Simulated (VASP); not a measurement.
OSZICAR of a VASP run on I:

**OSZICAR**
```
       N       E                     dE             d eps       ncg     rms           ort
SDA:   1    -0.182345871777E+00   -0.18235E+00    0.00000E+00     8   0.667E-02   0.000E+00
CGA:   2    -0.184856531697E+00   -0.25107E-02   -0.25251E-02     8   0.778E-03  -0.823E-04
CGA:   3    -0.185049963927E+00   -0.19343E-03   -0.19405E-03     8   0.452E-03  -0.178E-04
CGA:   4    -0.185112973717E+00   -0.63010E-04   -0.62443E-04     8   0.651E-04  -0.720E-05
CGA:   5    -0.185133821740E+00   -0.20848E-04   -0.21142E-04     8   0.229E-04  -0.253E-05
CGA:   6    -0.185145677828E+00   -0.11856E-04   -0.13538E-04     8   0.528E-04  -0.433E-05
SDA:   7    -0.195666460510E+00   -0.10521E-01   -0.99855E-02     8   0.872E-01   0.917E-03
CGA:   8    -0.234313419717E+00   -0.38647E-01   -0.58715E-01     8   0.435E-01  -0.397E-02
CGA:   9    -0.248316778070E+00   -0.14003E-01   -0.14026E-01     8   0.729E-02   0.376E-03
CGA:  10    -0.251238862797E+00   -0.29221E-02   -0.29545E-02     8   0.244E-02  -0.455E-04
CGA:  11    -0.252149403091E+00   -0.91054E-03   -0.91229E-03     8   0.634E-03  -0.228E-05
CGA:  12    -0.252406430973E+00   -0.25703E-03   -0.25583E-03     8   0.116E-03  -0.156E-05
CGA:  13    -0.252458290480E+00   -0.51860E-04   -0.51598E-04     8   0.293E-04  -0.592E-06
CGA:  14    -0.252471375789E+00   -0.13085E-04   -0.12980E-04     8   0.833E-05  -0.247E-06
CGA:  15    -0.252475846246E+00   -0.44705E-05   -0.44179E-05     8   0.307E-05  -0.168E-06
CGA:  16    -0.252477466624E+00   -0.16204E-05   -0.16333E-05     8   0.115E-05   0.465E-07
CGA:  17    -0.252478145743E+00   -0.67912E-06   -0.67897E-06     8   0.432E-06  -0.183E-08
   1 F= -.25247815E+00 E0= -.25247815E+00  d E =-.317203E-20  mag=     1.0000
```

Task: Which electronic solver shows in the log?

Result: It is steepest descent (the opening step of the all-band solvers) and then all-band conjugate gradients (ALGO = All or Conjugate). The INCAR had ALGO = All.

Task: How was spin treated?

Result: Collinear spin (ISPIN = 2): the summary line carries one mag value, 1.00 μB in the cell.

Task: Can the final energy be trusted as converged?

Result: The calculation finished and met its thresholds. It stopped with EDIFF = 1E-6, NELM = 200 (RPBE GGA, plane waves, VASP's PBE PAW potentials (set 64)). The atom may not be in its lowest state.

The cell is a free atom in a box. The total moment is imposed (NUPDOWN = 1) and matches iodine's ground state, 5p⁵ with one unpaired electron. What was not checked against other starts is how the p orbitals are filled.
